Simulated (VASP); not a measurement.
Level of theory: PBEsol GGA, VASP's PBE PAW potentials (set 64) (plane waves; VASP).

The input files of a VASP run:

KPOINTS:
```
kpoints
0
Gamma
 6 6 6
0 0 0
```

INCAR:
```
# general
SYSTEM  = ZnSiP2
PREC    = Accurate
ENCUT   = 500
LREAL   = .FALSE.
LASPH   = .TRUE.

# electronic loop
EDIFF   = 1E-6   # SCF stop (eV)
NELM    = 100
ALGO    = Normal
LMAXMIX = 4

# smearing
ISMEAR  = 0   # Gaussian
SIGMA   = 0.05   # width (eV)

# functional
GGA     = PS

# ions
IBRION  = 2
NSW     = 40   # most ionic steps
ISIF    = 3
EDIFFG  = -0.02
PSTRESS = 300

# output
LWAVE   = .FALSE.
LCHARG  = .FALSE.
```

### POSCAR
```
ZnSiP2
1
   -2.5004413860     2.5004413860     4.8752822970
    2.5004413860    -2.5004413860     4.8752822970
    2.5004413860     2.5004413860    -4.8752822970
Zn Si P
2 2 4
Direct
  0.0000000000   0.0000000000   0.0000000000
  0.7500000000   0.2500000000   0.5000000000
  0.5000000000   0.5000000000   0.0000000000
  0.2500000000   0.7500000000   0.5000000000
  0.8750000000   0.8656720828   0.4906720828
  0.1343279172   0.6250000000   0.0093279172
  0.3750000000   0.3843279172   0.5093279172
  0.6156720828   0.1250000000   0.9906720828
```

POTCAR, in this order: Zn Si P (PBE.64 set). Program: vasp_std.

Output

### OSZICAR
```
       N       E                     dE             d eps       ncg     rms          rms(c)
DAV:   1     0.349714151650E+03    0.34971E+03   -0.23145E+04  1860   0.179E+03
DAV:   2    -0.927353168850E+00   -0.35064E+03   -0.34176E+03  1923   0.389E+02
DAV:   3    -0.390575617904E+02   -0.38130E+02   -0.37080E+02  2198   0.125E+02
DAV:   4    -0.402991590096E+02   -0.12416E+01   -0.12372E+01  2217   0.228E+01
DAV:   5    -0.403268251138E+02   -0.27666E-01   -0.27648E-01  2298   0.352E+00    0.167E+01
DAV:   6    -0.382002578651E+02    0.21266E+01   -0.80965E+00  2273   0.892E+01    0.116E+01
DAV:   7    -0.380887681814E+02    0.11149E+00   -0.52387E+00  2151   0.212E+01    0.603E+00
DAV:   8    -0.380642319155E+02    0.24536E-01   -0.17857E-01  2924   0.368E+00    0.212E+00
DAV:   9    -0.380536959207E+02    0.10536E-01   -0.59939E-02  2379   0.491E+00    0.298E-01
DAV:  10    -0.380521203063E+02    0.15756E-02   -0.98936E-03  2893   0.148E+00    0.171E-01
DAV:  11    -0.380522260407E+02   -0.10573E-03   -0.15604E-03  2500   0.291E-01    0.100E-01
DAV:  12    -0.380522841221E+02   -0.58081E-04   -0.20833E-04  2347   0.954E-02    0.625E-02
DAV:  13    -0.380522438498E+02    0.40272E-04   -0.30266E-04  2473   0.106E-01    0.263E-02
DAV:  14    -0.380522446477E+02   -0.79790E-06   -0.48027E-05  2357   0.733E-02    0.296E-02
DAV:  15    -0.380522429477E+02    0.17000E-05   -0.44935E-06  1939   0.182E-02    0.193E-02
DAV:  16    -0.380522424545E+02    0.49322E-06   -0.14707E-06  1288   0.107E-02
   1 F= -.15222354E+02 E0= -.15222354E+02  d E =-.152224E+02
```

**OUTCAR**
```
------------------------ aborting loop because EDIFF is reached ----------------------------------------
  FORCE on cell =-STRESS in cart. coord.  units (eV):
  Direction    XX          YY          ZZ          XY          YZ          ZX
  --------------------------------------------------------------------------------------
  Total       22.8303126     22.8303126     22.8327778      0.0000000      0.0000000      0.0000000
  in kB      300.0055737    300.0055737    300.0379691      0.0000000      0.0000000      0.0000000
  external PRESSURE =       0.0163722 kB  Pullay stress =     300.0000000 kB
  volume of cell :      121.93
      direct lattice vectors                 reciprocal lattice vectors
    -2.500441386  2.500441386  4.875282297     0.000000000  0.199964695  0.102558164
     2.500441386 -2.500441386  4.875282297     0.199964695  0.000000000  0.102558164
     2.500441386  2.500441386 -4.875282297     0.199964695  0.199964695  0.000000000
 POSITION                                       TOTAL-FORCE (eV/Angst)
 -----------------------------------------------------------------------------------
      0.00000      0.00000      0.00000         0.000000     -0.000000      0.000000
      0.00000      2.50044      2.43764         0.000000      0.000000      0.000000
      0.00000      0.00000      4.87528         0.000000      0.000000      0.000000
      2.50044      0.00000      2.43764         0.000000      0.000000     -0.000000
      1.20357      1.25022      6.09410         0.000990      0.000000      0.000000
      1.25022     -1.20357      3.65646         0.000000     -0.000990     -0.000000
      1.29687      1.25022      1.21882        -0.000990     -0.000000     -0.000000
      1.25022      3.70401     -1.21882         0.000000      0.000990      0.000000
 -----------------------------------------------------------------------------------
    total drift:                                0.000006      0.000006      0.000004
  FREE ENERGIE OF THE ION-ELECTRON SYSTEM (eV)
  ---------------------------------------------------
  free  energy   TOTEN  =       -38.0522424545 eV

  energy  without entropy=      -38.0522424545  energy(sigma->0) =      -38.05224245
  enthalpy is  TOTEN    =       -15.2223540454 eV   P V=       22.8298884090

 reached required accuracy - stopping structural energy minimisation
```
(Selected blocks of OUTCAR.)

The compound is ZnSiP2 in the chalcopyrite structure. It was relaxed first under an external pressure of 30 GPa.
